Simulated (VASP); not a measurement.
Output of a VASP run:

**OSZICAR**
```
...
DAV:  15    -0.207863054503E+02   -0.79208E-08   -0.44483E-08   704   0.121E-03
   1 F= -.20786305E+02 E0= -.20786304E+02  d E =-.207863E+02
       N       E                     dE             d eps       ncg     rms          rms(c)
DAV:   1    -0.207922044623E+02   -0.58990E-02   -0.41346E-01   896   0.337E+00    0.366E-01
DAV:   2    -0.207930904994E+02   -0.88604E-03   -0.17171E-02  1048   0.689E-01    0.146E-01
DAV:   3    -0.207930262497E+02    0.64250E-04   -0.31390E-04  1280   0.112E-01    0.897E-02
DAV:   4    -0.207930146474E+02    0.11602E-04   -0.16732E-04  1080   0.765E-02    0.116E-02
DAV:   5    -0.207930128679E+02    0.17795E-05   -0.16267E-05  1072   0.247E-02    0.720E-03
DAV:   6    -0.207930128785E+02   -0.10650E-07   -0.37869E-06  1048   0.110E-02    0.438E-03
DAV:   7    -0.207930129262E+02   -0.47670E-07   -0.51682E-07  1048   0.444E-03
   2 F= -.20793013E+02 E0= -.20793013E+02  d E =-.670748E-02
       N       E                     dE             d eps       ncg     rms          rms(c)
DAV:   1    -0.207950095326E+02   -0.19967E-02   -0.66409E-01   896   0.427E+00    0.471E-01
DAV:   2    -0.207964074006E+02   -0.13979E-02   -0.27432E-02  1048   0.872E-01    0.190E-01
DAV:   3    -0.207963002643E+02    0.10714E-03   -0.51426E-04  1256   0.143E-01    0.116E-01
DAV:   4    -0.207962803658E+02    0.19898E-04   -0.27217E-04  1064   0.976E-02    0.148E-02
DAV:   5    -0.207962774439E+02    0.29219E-05   -0.26057E-05  1024   0.313E-02    0.924E-03
DAV:   6    -0.207962773746E+02    0.69266E-07   -0.60695E-06  1072   0.140E-02    0.548E-03
DAV:   7    -0.207962774135E+02   -0.38920E-07   -0.84617E-07  1016   0.563E-03
   3 F= -.20796277E+02 E0= -.20796277E+02  d E =-.997196E-02
       N       E                     dE             d eps       ncg     rms          rms(c)
DAV:   1    -0.208045427600E+02   -0.82654E-02   -0.38962E-01   896   0.482E+00    0.436E-01
DAV:   2    -0.207991426291E+02    0.54001E-02   -0.25197E-02  1056   0.977E-01    0.212E-01
DAV:   3    -0.207982627996E+02    0.87983E-03   -0.18276E-03  1176   0.294E-01    0.908E-02
DAV:   4    -0.207980656413E+02    0.19716E-03   -0.55221E-04  1224   0.168E-01    0.277E-02
DAV:   5    -0.207980663345E+02   -0.69320E-06   -0.77561E-05  1144   0.519E-02    0.125E-02
DAV:   6    -0.207980650297E+02    0.13048E-05   -0.83691E-06  1144   0.163E-02    0.650E-03
DAV:   7    -0.207980652657E+02   -0.23595E-06   -0.27126E-06  1176   0.950E-03    0.145E-03
DAV:   8    -0.207980653239E+02   -0.58175E-07   -0.13400E-07   576   0.268E-03
   4 F= -.20798065E+02 E0= -.20798065E+02  d E =-.178791E-02
       N       E                     dE             d eps       ncg     rms          rms(c)
DAV:   1    -0.208024693768E+02   -0.44041E-02   -0.23287E-01   896   0.373E+00    0.337E-01
DAV:   2    -0.207992199548E+02    0.32494E-02   -0.15180E-02  1048   0.763E-01    0.164E-01
DAV:   3    -0.207986936346E+02    0.52632E-03   -0.10955E-03  1176   0.228E-01    0.703E-02
DAV:   4    -0.207985742928E+02    0.11934E-03   -0.33325E-04  1224   0.130E-01    0.216E-02
DAV:   5    -0.207985747864E+02   -0.49367E-06   -0.46296E-05  1160   0.402E-02    0.969E-03
DAV:   6    -0.207985740353E+02    0.75115E-06   -0.50030E-06  1144   0.126E-02    0.503E-03
DAV:   7    -0.207985741842E+02   -0.14896E-06   -0.16143E-06  1184   0.737E-03    0.112E-03
DAV:   8    -0.207985742227E+02   -0.38471E-07   -0.78210E-08   496   0.208E-03
   5 F= -.20798574E+02 E0= -.20798573E+02  d E =-.229681E-02
```

**OUTCAR**
```
------------------------ aborting loop because EDIFF is reached ----------------------------------------
  FORCE on cell =-STRESS in cart. coord.  units (eV):
  Direction    XX          YY          ZZ          XY          YZ          ZX
  --------------------------------------------------------------------------------------
  Total       -0.3321409     -0.3321409     -0.3090706      0.0000000     -0.0000000      0.0000000
  in kB       -6.9110206     -6.9110214     -6.4309863      0.0000000     -0.0000000      0.0000000
  external PRESSURE =      -6.7510095 kB  Pullay stress =       0.0000000 kB
  volume of cell :       77.00
      direct lattice vectors                 reciprocal lattice vectors
     1.877174319 -3.251361487 -0.000000000     0.266357788 -0.153781732 -0.000000000
     1.877174319  3.251361487 -0.000000000     0.266357788  0.153781732  0.000000000
    -0.000000000 -0.000000000  6.307988218     0.000000000  0.000000000  0.158529148
  FREE ENERGIE OF THE ION-ELECTRON SYSTEM (eV)
  ---------------------------------------------------
  free  energy   TOTEN  =       -20.7985742227 eV

  energy  without entropy=      -20.7985719962  energy(sigma->0) =      -20.79857311

 reached required accuracy - stopping structural energy minimisation
```
(Selected blocks of OUTCAR.)

File POSCAR:
```
ZrSe2
1
    1.8890589700    -3.2719463393     0.0000000000
    1.8890589700     3.2719463393     0.0000000000
    0.0000000000     0.0000000000     6.2288668452
Zr Se
1 2
Direct
  0.0000000000   0.0000000000   0.0000000000
  0.3333330000   0.6666670000   0.2566046137
  0.6666670000   0.3333330000   0.7433953863
```

Question: Reconstruct the remaining input files.

Answer: This is not unique; one that fits is the input of the run itself, PBEsol GGA, plane waves, VASP's PBE PAW potentials (set 64).

**INCAR**
```
SYSTEM = ZrSe2
PREC = Accurate
ENCUT = 520
EDIFF = 1E-7
NELM = 100
ALGO = Normal
LREAL = .FALSE.
LASPH = .TRUE.
ISMEAR = 0
SIGMA = 0.05
GGA = PS
LMAXMIX = 4
LWAVE = .FALSE.
LCHARG = .FALSE.
ISIF = 4
IBRION = 2
NSW = 30
EDIFFG = -0.01
```

### KPOINTS
```
Automatic mesh
0
Gamma
7 7 4
0 0 0
```

POTCAR, in this order: Zr_sv Se (PBE.64 set). Program: vasp_std.

Without a dispersion term in the relaxation, distances and binding between the weakly bound layers, chains or molecules are unreliable, and so is what depends on them.

The compound is ZrSe2 in the 1T layered structure. This cell is one point of a volume scan, at 1.03 of the reference volume. Symmetry was kept, so distortions that lower it aren't found.
